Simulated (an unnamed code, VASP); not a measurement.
# Cross-check of TiAg (Ag-Ti stack, (100) layers) between VASP and the unnamed code

Wanted: the spread between two codes on one cell, functional and k mesh. Of the first pair: The structure shown is the start of the unnamed-code relaxation below; VASP solves that cell, so the two are compared at the walk's first step.

Main program and level: unnamed code; plane waves, with VASP 6.6.1 beside it; PBEsol.

### Step 1. The structure

The cell holds 2 atoms: 1 Ag and 1 Ti. Cell: a = 2.923 Å, b = 2.923 Å, c = 27.933 Å, α = 90.0°, β = 90.0°, γ = 90.0°. It derives from TiAg. Vacuum lies along c. The height across the vacuum is the one that the program set for its solve, not the one typed.

### Step 2. The unnamed code: relaxation, PBEsol

The unnamed code runs on its default PAW (the set named soft_2) files.

The two programs are compared at the cell with which this relaxation starts, whose forces are those of its first step.

input.yaml reads:

```yaml
crystal:
  lattice:
    - [2.92265, 0.0, 0.0]
    - [0.0, 2.92265, 0.0]
    - [0.0, 0.0, 13.06663]
  atoms:
    - { symbol: Ag, position: [0.0, 0.0, 0.4209196] }
    - { symbol: Ti, position: [0.5, 0.5, 0.5790804] }
  periodic: [true, true, false]
kpoints:
  mp_grid: { grid: [10, 10, 1] }
hamiltonian:
  xc: pbesol
scf:
  occupations: { method: gaussian, width: 0.1 }
output:
  forces: true
  stress: true
  eigenvalues: true
  write_density: true
  write_potential: true
  elf: true
  volumetric_format: npy
relax:
  adjacent_minimum: "off"
  f_tol: 0.005
  max_steps: 80
  cell: { stress_2d_tol: 0.02 }
```

Command:

```
$ dft run input.yaml --threads 4 --pin off --max-ram 8192MiB --backend cpu --events-out ev --progress --plain --runs-dir out
```

Numbers of over 12 decimals in the logs are rounded to 6 here.

The log of the run:

```text
Warning: crystal.periodic: the lattice vector that does not repeat stood 0.000° off the slab's normal, 13.067 Å along it as the deck builds it. The run solves the slab on a vector along the normal, 27.933 Å long, with every atom where it was (on the deck's vector they left 11.00 Å outside them, and the widest stretch free of ions among them is 2.07 Å). A fractional position that the run reports is one of the run's ce [...]
crystal.periodic: the lattice vector that does not repeat stood 0.000° off the slab's normal, 13.067 Å along it as the deck builds it. The run solves the slab on a vector along the normal, 27.933 Å long, with every atom where it was (on the deck's vector they left 11.00 Å outside them, and the widest stretch free of ions among them is 2.07 Å). A fractional position that the run reports is one of the run's cell, which [...]
Engine: dft, aarch64-unknown-linux-gnu
Pseudopotentials: kind: paw
Pseudopotential: Ag, paw, valence charge 19, recommended cutoff 420 eV (normal), Ag.paw
Pseudopotential: Ti, paw, valence charge 12, recommended cutoff 420 eV (normal), Ti.paw
Functional definition: PBEsol
  exchange = pbesol_x
  correlation = pbesol_c
Crystal: 2 atoms, lattice volume = 238.603 Å³
Basis set: ecut = 420 eV, 4593 PW (Γ), exchange–correlation on 40×40×384 points (8 copies of the dense FFT grid, shifted against one another)
Bands: 20, of which v1, the nominal top of the filled ones, is band 16 counted from 1 (15 counted from 0)
Symmetry: 8 space group operations
Space group: P4mm (ITA 99), of the structure as read, at distance tolerance 6.2e-5 Å
k-points: 21 of 100
Non-local potential: Ag, projectors of the file, l = 0: 3, l = 1: 2, l = 2: 2, l = 3: 1
Non-local potential: Ti, projectors of the file, l = 0: 3, l = 1: 2, l = 2: 3, l = 3: 1
PAW form: soft (Blöchl's): semilocal exchange-correlation on the pseudo side does not see the compensation charge
PAW frozen core: Ag, regenerated for the run's functional, and the local potential with it (the file was generated under x = pbe(κ = 0.804, μ = 0.219515), c = pbe(β = 0.066725))
PAW frozen core: Ti, regenerated for the run's functional, and the local potential with it (the file was generated under x = pbe(κ = 0.804, μ = 0.219515), c = pbe(β = 0.066725))
PAW one-centre angular grid: Ag, 590 points (default); XC on 64 Gauss nodes
PAW one-centre angular grid: Ti, 590 points (default); XC on 64 Gauss nodes
Initial density: superposition of atomic densities (neutral atoms: chi_scale 0, normalization atom), corrected by the library's trained network
Initial wavefunctions: pseudopotential atomic-orbital guess
Functional: x = pbesol(κ = 0.804, μ = 0.123457), c = pbesol(β = 0.046)
SCF iter   1: F=—  HF=-9994.090291 eV  |F-HF|=—  |Δ(HF+E_count)|=         —  Δρ=4.45e-3  dr2=4.18e-1  ethr=1.77e-3  ⟨swp⟩=9.5  Hψ=2838  notcnv=0
preconditioner: auto → LDOS  [metal: Δε(μ)=0.020 eV  Ē_g=4.774 eV  σ=0.100 eV  W_gap=0.11  n_scr=16 (ndim 8)  ℏωp=9.3 eV  f_vac=0.768  D(μ)=4.51/eV (n_scr^D=16)  β→1.0]
[...]
iter 1 solved again at ethr=5.92e-5 eV; its pass at ethr=3.10e-3 eV (dr2=1.84e-2 eV) is discarded
SCF iter   1: F=—  HF=-9994.404791 eV  |F-HF|=—  |Δ(HF+E_count)|=         —  Δρ=9.79e-4  dr2=1.75e-2  ethr=5.92e-5  ⟨swp⟩=2.4  Hψ=2779  notcnv=0
preconditioner: auto → LDOS  [metal: Δε(μ)=0.036 eV  Ē_g=5.731 eV  σ=0.100 eV  W_gap=0.20  n_scr=16 (ndim 8)  ℏωp=10.2 eV  f_vac=0.767  D(μ)=3.55/eV (n_scr^D=14)  β→1.0]
SCF iter   2: F=—  HF=-9994.403378 eV  |F-HF|=—  |Δ(HF+E_count)|=   1.41e-3  Δρ=8.43e-4  dr2=4.09e-3  ethr=5.64e-5  ⟨swp⟩=2.4  Hψ=542  notcnv=0
SCF iter   3: F=—  HF=-9994.403440 eV  |F-HF|=—  |Δ(HF+E_count)|=   6.16e-5  Δρ=1.67e-4  dr2=1.85e-4  ethr=1.32e-5  ⟨swp⟩=2.3  Hψ=546  notcnv=0
SCF iter   4: F=—  HF=-9994.403450 eV  |F-HF|=—  |Δ(HF+E_count)|=   1.05e-5  Δρ=5.93e-5  dr2=1.62e-5  ethr=5.96e-7  ⟨swp⟩=2.5  Hψ=665  notcnv=0
SCF iter   5: F=—  HF=-9994.403452 eV  |F-HF|=—  |Δ(HF+E_count)|=   2.16e-6  Δρ=2.31e-5  dr2=2.82e-6  ethr=5.22e-8  ⟨swp⟩=3.3  Hψ=808  notcnv=0
SCF iter   6: F=—  HF=-9994.403453 eV  |F-HF|=—  |Δ(HF+E_count)|=   1.12e-6  Δρ=1.18e-5  dr2=1.02e-6  ethr=9.10e-9  ⟨swp⟩=3.0  Hψ=713  notcnv=0
SCF iter   7: F=—  HF=-9994.403454 eV  |F-HF|=—  |Δ(HF+E_count)|=   4.28e-7  Δρ=1.18e-5  dr2=5.55e-7  ethr=3.29e-9  ⟨swp⟩=2.9  Hψ=723  notcnv=0
SCF iter   8: F=-9994.403454 eV  HF=-9994.403454 eV  |F-HF|=8.27e-8  |Δ(HF+E_count)|=   2.94e-8  Δρ=2.76e-6  dr2=2.08e-8  ethr=6.45e-10  ⟨swp⟩=14.6  Hψ=4480  notcnv=0
SCF 4 converged in 8 iterations: F = -9994.403454 eV  dr2 = 2.08e-8
relax step   4: F+E_penalty+E_count = -9994.40345398 eV  Δ(F+E_penalty+E_count) = -3.318e-3 eV  max|allowed force component| = 1.792e-2 eV/Å  Δτ_max = 0.0200 Å  P = -0.004 N/m  Ω = 200.205 Å³  energy of the carried Pulay correction = +9.394e-4 eV  fix = [c, alpha, beta]  reactions: c -0.000 N/m  (8 SCF iters, dr2 threshold 2.00e-7 eV, accepted)
[...]
relax step   5: F+E_penalty+E_count = -9994.40351308 eV  Δ(F+E_penalty+E_count) = -5.910e-5 eV  max|allowed force component| = 1.015e-3 eV/Å  Δτ_max = 0.0028 Å  P = +0.008 N/m  Ω = 199.968 Å³  energy of the carried Pulay correction = +9.457e-4 eV  fix = [c, alpha, beta]  reactions: c +0.000 N/m  (7 SCF iters, dr2 threshold 2.01e-8 eV, accepted)
[...]
relax step   6: F+E_penalty+E_count = -9994.40236698 eV  Δ(F+E_penalty+E_count) = +1.146e-3 eV  max|allowed force component| = 1.323e-3 eV/Å  Δτ_max = 0.0000 Å  P = +0.010 N/m  Ω = 199.968 Å³  fix = [c, alpha, beta]  reactions: c +0.000 N/m  stress off target by 1.00e-2 N/m on what of the cell is left free  SCF on the basis re-selected at this cell (its energy is not comparable with the rows above)  (9 SCF iters)
basis re-selected at this cell: Δ(F+E_penalty+E_count) = +1.146e-3 eV, ΔP = +0.002 N/m vs the last step (what re-selecting the basis moved, of the pressure what is left beyond the Pulay correction that the steps carried, after the strain that the cell walked since its last selection, with what the two solves' SCF thresholds leave and, on support functions, any second-order correction that the steps lacked; it is no measure of the basis error at this ecutwfc). The dense FFT grid was sized anew with the basis: this SCF ran on 18×18×192 points, the steps before it on 20×20×192, so part of this shift can come from that change (see relax.cell in the input reference). [rest of the remark cut]
SCF converged after 9 iterations
Free energy (F): -9994.402367 eV
Harris-Foulkes:  -9994.402367 eV  (|F-HF|=1.64e-11)
Internal energy: -9994.384524 eV  (E = F + TS)
E sigma→0 (E₀):  -9994.393446 eV
Entropy (-TS):   -0.017843 eV (-8.921 meV/atom)
Fermi energy:    -4.122081 eV
--- Per-component energies (eV) ---
  E_band       = -1016.720676
  E_kinetic    = 800.767277
  E_local      = -72407.292216  (includes V_loc(G=0)·N_el)
  E_nonlocal   = 93.024585
  E_hartree    = 35717.097938
  E_xc         = -279.573695
  E_vxc        = -354.783383  (∫ρ·V_xc dr)
  E_paw        = -4857.486936  (= ΣΔE_a)
  E_vpaw       = -582.633104  (= ΣTr[D̂ρ^β])
  E_aug_tail   = 0.000414  (compensation charges beyond the density's cutoff)
  E_ewald      = 30938.615985
  E_core_change = 0.462123  (= ΣΔE_core)
  E_smearing   = -0.017843  (= −TS)
  E_closure    = 0.000000  (closes the sum)
  Σ components = -9994.402367   (vs F -9994.402367, Δ=0.00e0)
--- Forces (eV/Å), atoms counted from 1 ---
  atom   1  Ag    -0.00000000     0.00000000    -0.00132364
  atom   2  Ti     0.00000000    -0.00000000     0.00132268
  max |Σ_I F_I| component: 9.62e-7 eV/Å
--- 2D stress c σ (N/m, compression-positive) ---
        0.010045      -0.000000      -0.000000
       -0.000000       0.010045       0.000000
       -0.000000       0.000000       0.000000
  P = ½ c Tr σ = 0.0100 N/m
--- Band table (eV; the first three rows and the last of 21) ---
  k-point 0: bands = [... 12 lower, -8.1874, -7.4641, -6.7186, -5.2409, -4.2260, -3.7089, -1.6351, -1.6351]
  k-point 1: bands = [... 12 lower, -8.1714, -7.5799, -6.5059, -5.0801, -4.1346, -3.6388, -1.6070, -1.5615]
  k-point 2: bands = [... 12 lower, -8.1305, -7.8692, -5.9953, -4.6506, -4.0915, -3.3282, -1.5362, -1.1977]
  k-point 20: bands = [... 12 lower, -6.5821, -5.8768, -3.9814, -3.9814, -1.9783, 0.5125, 0.6284, 0.6284]
--- Relaxed structure (5 steps of the walk, 5 accepted, 1 SCFs on fresh bases) ---
  F+E_penalty+E_count = -9994.40236698 eV   max|allowed force component| = 1.323e-3 eV/Å   (the final SCF, on the basis selected at the relaxed cell)
  cell:  # Å, volume = 199.9681 Å³
    - [2.675590, 0.0, 0]
    - [0.0, 2.675590, 0.0]
    - [0, 0.0, 27.933257]
  atoms:
    - { symbol: Ag, position: [0, 0.0, 0.195754] }
    - { symbol: Ti, position: [0.5, 0.5, 0.272026] }
```

The job ended after 15 s (4 threads of Arm Neoverse V2, shared host; peak memory 0.55 GiB).

### Step 3. VASP: single point, PBEsol, start cell, pair 1

The same cell, functional, mesh and smearing now go to VASP, with its own data sets.

Lines of VASP's logs that name or quote its potential files are left out.

INCAR reads:

```
SYSTEM = TiAg
PREC = Accurate
ENCUT = 400
EDIFF = 1E-06
NELM = 120
ISMEAR = 0
SIGMA = 0.1
LREAL = .FALSE.
ALGO = Normal
GGA = PS
NBANDS = 17
LASPH = .TRUE.
LORBIT = 11
LWAVE = .FALSE.
LCHARG = .FALSE.
ISIF = 2
LDIPOL = .TRUE.
IDIPOL = 3
DIPOL = 0.5 0.5 0.234
LVHAR = .TRUE.
GGA_COMPAT = .FALSE.
NELMDL = -8
```

POSCAR reads:

```
TiAg
1.0
    2.9226500000      0.0000000000      0.0000000000
    0.0000000000      2.9226500000      0.0000000000
    0.0000000000      0.0000000000     27.9332570000
Ag Ti
1 1
Direct
    0.0000000000      0.0000000000      0.1968979486
    0.5000000000      0.5000000000      0.2708824467
```

KPOINTS reads:

```
Automatic mesh
0
Gamma
10 10 1
0 0 0
```

The projector-augmented-wave data sets are Ag and Ti_sv (PBE family, release 64).

Command:

```
$ mpirun -np 1 vasp_std
```

The log of the run:

```text
[banner, memory and clock lines left out]
running    1 mpi-ranks, on    1 nodes
 distrk:  each k-point on    1 cores,    1 groups
 distr:  one band on    1 cores,    1 groups

 POSCAR found type information on POSCAR AgTi
 POSCAR found :  2 types and       2 ions
|                                                                             |
|               ----> ADVICE to this user running VASP <----                  |
|                                                                             |
|     You enforced a specific xc type in the INCAR file but a different       |
|     [... a line on the potential file left out ...]
|     I HOPE YOU KNOW WHAT YOU ARE DOING!                                     |
|                                                                             |

 LDA part: xc-table for (Slater+PW92), standard interpolation
 POSCAR, INCAR and KPOINTS ok, starting setup
 FFT: planning ... GRIDC
 FFT: planning ... GRID_SOFT
 FFT: planning ... GRID
 WAVECAR not read
 entering main loop
       N       E                     dE             d eps       ncg     rms          rms(c)
DAV:   1     0.124966928832E+03    0.12497E+03   -0.95836E+03   882   0.852E+02
DAV:   2     0.849547915767E+00   -0.12412E+03   -0.12208E+03   979   0.244E+02
DAV:   3    -0.107323278913E+02   -0.11582E+02   -0.11431E+02  1299   0.625E+01
DAV:   4    -0.112030643552E+02   -0.47074E+00   -0.46912E+00   864   0.116E+01
DAV:   5    -0.112201819095E+02   -0.17118E-01   -0.17101E-01  1052   0.197E+00
DAV:   6    -0.112204239930E+02   -0.24208E-03   -0.24208E-03   894   0.244E-01
DAV:   7    -0.112204312832E+02   -0.72903E-05   -0.72905E-05  1091   0.355E-02
DAV:   8    -0.112204313265E+02   -0.43249E-07   -0.43196E-07   790   0.335E-03    0.825E+00
DAV:   9    -0.974143673047E+01    0.14790E+01   -0.82260E+00   843   0.240E+01    0.306E+00
DAV:  10    -0.967277741873E+01    0.68659E-01   -0.23210E+00   854   0.960E+00    0.266E+00
DAV:  11    -0.958593675611E+01    0.86841E-01   -0.11897E+00   864   0.554E+00    0.113E+00
DAV:  12    -0.957036025835E+01    0.15576E-01   -0.10527E-01   940   0.199E+00    0.364E-01
DAV:  13    -0.956933187680E+01    0.10284E-02   -0.10165E-02   935   0.687E-01    0.144E-01
DAV:  14    -0.956906696885E+01    0.26491E-03   -0.20558E-03   881   0.259E-01    0.587E-02
[...]
DAV:  20    -0.957020993306E+01   -0.79725E-04   -0.78489E-06   698   0.108E-02    0.218E-03
DAV:  21    -0.957025363015E+01   -0.43697E-04   -0.30106E-06   686   0.542E-03    0.114E-03
DAV:  22    -0.957026964094E+01   -0.16011E-04   -0.12698E-06   638   0.350E-03    0.596E-04
DAV:  23    -0.957028854002E+01   -0.18899E-04   -0.88728E-07   542   0.226E-03    0.486E-04
DAV:  24    -0.957029560140E+01   -0.70614E-05   -0.41364E-07   613   0.158E-03    0.234E-04
DAV:  25    -0.957029740751E+01   -0.18061E-05   -0.49218E-08   476   0.754E-04    0.900E-05
DAV:  26    -0.957029861920E+01   -0.12117E-05   -0.72843E-08   525   0.655E-04    0.598E-05
DAV:  27    -0.957029874384E+01   -0.12463E-06   -0.42536E-09   422   0.276E-04
   1 F= -.95702987E+01 E0= -.95595019E+01  d E =-.215936E-01
```

Parts of OUTCAR (step 3):

```text
ion  position               nearest neighbor table
   1  0.000  0.000  0.197-   2 2.92   2 2.92   2 2.92   2 2.92
   2  0.500  0.500  0.271-   1 2.92   1 2.92   1 2.92   1 2.92

  LATTYP: Found a simple tetragonal cell.
 ALAT       =     2.9226500000
 C/A-ratio  =     9.5575101363

 Subroutine GETGRP returns: Found  8 space group operations
 (whereof  8 operations were pure point group operations)

The static configuration has the point symmetry C_4v.

 Found     21 irreducible k-points:

   k-points           NKPTS =     21   k-points in BZ     NKDIM =     21   number of bands    NBANDS=     17

   dimension x,y,z NGX =    20 NGY =   20 NGZ =  192
   dimension x,y,z NGXF=    40 NGYF=   40 NGZF=  384

   ENCUT  =  400.0 eV  29.40 Ry    5.42 a.u.   4.77  4.77 45.55*2*pi/ulx,y,z

   NELECT =      23.0000    total number of electrons

 k-points in reciprocal lattice and weights: Automatic mesh
   0.00000000  0.00000000  0.00000000       0.010
   0.10000000  0.00000000  0.00000000       0.040
   0.20000000  0.00000000  0.00000000       0.040
   0.30000000  0.00000000  0.00000000       0.040
   0.40000000  0.00000000  0.00000000       0.040
   0.50000000  0.00000000  0.00000000       0.020
   0.10000000  0.10000000  0.00000000       0.040
   0.20000000  0.10000000  0.00000000       0.080
   0.30000000  0.10000000  0.00000000       0.080
[...]
0.50000000  0.40000000  0.00000000       0.040
   0.50000000  0.50000000  0.00000000       0.010

 dipolmoment           0.000000      0.000000      0.002089 electrons x Angstroem

 average (electrostatic) potential at core
       1 -81.2268       2 -83.1463

 E-fermi :  -2.1094

 k-point     1 :       0.0000    0.0000    0.0000
  band No.  band energies     occupation
    ...
      9      -6.1071      2.00000
     10      -5.6110      2.00000
     11      -4.2381      2.00000
     12      -2.8771      2.00000
     13      -2.0996      0.88938
     14      -1.0500      0.00000
     15      -0.3802      0.00000
     16      -0.3802      0.00000
     17       0.4491      0.00000

 k-point     2 :       0.1000    0.0000    0.0000
  band No.  band energies     occupation
    ...
      8      -6.2219      2.00000
      9      -6.0979      2.00000
     10      -5.6831      2.00000
     11      -4.0830      2.00000
     12      -2.7690      2.00000
     13      -2.0564      0.45311
     14      -1.1799      0.00000
     15      -0.3591      0.00000
     16      -0.0970      0.00000
     17       0.3256      0.00000

 k-point     3 :       0.2000    0.0000    0.0000
  band No.  band energies     occupation
    ...
      8      -6.3701      2.00000
      9      -6.0746      2.00000
     10      -5.8644      2.00000
     11      -3.6775      2.00000
     12      -2.4906      2.00000
     13      -2.0252      0.23344
     14      -1.2142      0.00000
     15      -0.3063      0.00000
     16       0.0230      0.00000
     17       0.5326      0.00000

  Total       -3.8036695     -3.8036695     -1.2483914      0.0000000      0.0000000     -0.0000000
  in kB      -25.5410153    -25.5410153     -8.3827432      0.0000000      0.0000000     -0.0000000
  external PRESSURE =     -19.8215913 kB  Pullay stress =       0.0000000 kB

  energy-cutoff  :      400.00
  volume of cell :      238.60
      direct lattice vectors                 reciprocal lattice vectors
     2.922650000  0.000000000  0.000000000     0.342155236  0.000000000  0.000000000
     0.000000000  2.922650000  0.000000000     0.000000000  0.342155236  0.000000000
     0.000000000  0.000000000 27.933257000     0.000000000  0.000000000  0.035799621

 POSITION                                       TOTAL-FORCE (eV/Angst)
 -----------------------------------------------------------------------------------
      0.00000      0.00000      5.50000         0.000000      0.000000      0.548281
      1.46132      1.46132      7.56663         0.000000      0.000000     -0.548281
 -----------------------------------------------------------------------------------
    total drift:                               -0.000000      0.000000     -0.000388

  FREE ENERGIE OF THE ION-ELECTRON SYSTEM (eV)
  ---------------------------------------------------
  free  energy   TOTEN  =        -9.5702987438 eV

  energy  without entropy=       -9.5487051003  energy(sigma->0) =       -9.55950192

 vacuum level on the upper side and lower side of the slab         1.888         1.844

 total charge
# of ion       s       p       d       tot
------------------------------------------
    1        0.486   0.228   9.120   9.834
    2        2.205   6.032   1.871  10.108
--------------------------------------------------
tot          2.691   6.261  10.991  19.943

[... 3 further parts left out ...]
```

This run has no spin polarisation. Its electron count is odd, so without a moment it is a metal by construction.

### Step 4. Comparison

Known differences besides the potentials themselves: the unnamed code cuts the interaction across the vacuum, VASP repeats the sheet with a dipole correction (LDIPOL); the data sets hold 31 valence electrons in the unnamed code (on its default PAW (the set named soft_2) files) and 23 in VASP; the cutoff is 420 eV in the unnamed code and 400 eV in VASP; the unnamed code makes its cores anew for this functional, VASP keeps those of its PBE data sets. Total energies have different zeros and are not compared.

Forces (eV/Å; atoms numbered as in POSCAR):

| atom | unnamed code x, y, z | VASP x, y, z |
| --- | --- | --- |
| Ag1 | 0.000, 0.000, 0.549 | 0.000, 0.000, 0.548 |
| Ti2 | 0.000, 0.000, -0.549 | 0.000, 0.000, -0.548 |

The forces differ by 0.4 meV/Å r.m.s., which is 0.1 % of the r.m.s. force of 0.317 eV/Å (both taken over all components). Where the cell holds vacuum, a pressure given here is an average over it and none of the material.

### Step 5. The unnamed code: relaxation, PBEsol

This run makes the geometry at which the two programs are then compared.

The structure compared here is the end of the unnamed-code relaxation.

This is the run of step 2 again, met here at its other cell.

(Continued in part 2 of 2.)

[Lines on the potential files, build, host, timing and source positions are cut from VASP's logs without a mark.]

[Logs are printed without paths, hosts, clocks, repeated set-up lines and the standing remarks that a program may print on its own settings, such as how far it seeks lower states.]

[Hosts, paths, dates, database ids (printed as entryN), source tags and the programs' standing remarks are cut or masked in the printed files.]

[VASP runs that did not converge can be left out without a line of their own.]
